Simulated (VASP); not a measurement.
A cell of InN (wurtzite) near equilibrium:

```xyz
4
Lattice="1.7930 -3.1056 0.0000 1.7930 3.1056 0.0000 0.0000 0.0000 5.7834" Properties=species:S:1:pos:R:3 pbc="T T T"
In     1.7930    -1.0352     2.8908
In     1.7930     1.0352     5.7825
N      1.7930    -1.0352     5.0845
N      1.7930     1.0352     2.1928
```

Method: PBE GGA, VASP's PBE PAW potentials (set 64) (plane waves; VASP).

| run | ΔE (meV/atom) | σxx | σyy | σzz | largest shear component, with its sign (GPa) | largest force (eV/Å) |
|---|---|---|---|---|---|---|
| as it is | 0.0 | -0.24 | -0.24 | 0.05 | 0.00 | 0.002 |
| after one change | 0.7 | -0.20 | -0.22 | 0.06 | 0.48 | 0.233 |
Stress is in GPa, positive when the cell is compressed.

Problem. Name the change that produced these shifts.
A. atom 1 (In) moved by -0.025 Å along x
B. atom 3 (N) moved by 0.025 Å along z
C. isotropic strain of -0.5 %
D. atom 2 (In) moved by 0.050 Å along z

Solution. A, atom 1 (In) moved by -0.025 Å along x

The compound is InN in the wurtzite structure.
